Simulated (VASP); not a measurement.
Set up this calculation in VASP 6.6.1, as the native input.

```
Task                   : single point
Functional             : PBE
Dispersion             : D3(BJ)
Potentials or basis    : VASP PAW PBE potentials, release 64 (Mg, Cl)
Cutoff                 : 520 eV
k mesh                 : 9 × 9 × 1
Occupations            : gaussian, width 0.02 eV
Spin                   : no spin polarisation
Dipole correction      : yes
Further INCAR settings : ALGO = Normal; EDIFF = 1e-06; NBANDS = 15
```

The structure of MgCl2 lies in POSCAR:

```
MgCl2
1.0
    3.6563120191      0.0000000000      0.0000000000
   -1.8281560095      3.1664590927      0.0000000000
    0.0000000000      0.0000000000     32.0000000000
Mg Cl
1 2
Direct
    0.0000000000      0.0000000000      0.5000000000
    0.3333333333      0.6666666667      0.5476565368
    0.3333333333      0.6666666667      0.4523434632
```

The cell was built by a generator and needn't be a form met in nature.

The cell isn't the ideal one: biaxial strain +0.040, atoms relaxed.

One way to write it, as run:

INCAR

```
ALGO = Normal
DIPOL = 0.5 0.5 0.500
EDIFF = 1E-6
ENCUT = 520
GGA = PE
IDIPOL = 3
ISIF = 2
ISMEAR = 0
IVDW = 12
LASPH = True
LCHARG = False
LDIPOL = True
LREAL = False
LWAVE = False
NBANDS = 15
NELM = 100
PREC = Accurate
SIGMA = 0.02
```

KPOINTS

```
k-points
0
Gamma
  9 9 1
```

Potentials or basis: VASP PAW PBE potentials, release 64 (Mg, Cl).

Command:

```console
$ cat potpaw_PBE.64/Mg/POTCAR potpaw_PBE.64/Cl/POTCAR > POTCAR
$ mpirun -np 1 vasp_std > vasp.out
```

Results of the run:

```json
{"Largest force": "0.023 eV/Å", "Band gap on the k mesh": "4.42 eV, indirect (least direct gap 4.61 eV)", "Dispersion energy per atom": "-0.160 eV"}
```

It took 67 s on 1 thread of AMD EPYC 9R45 (Zen 5), with other jobs on the host, peak memory 0.43 GiB.
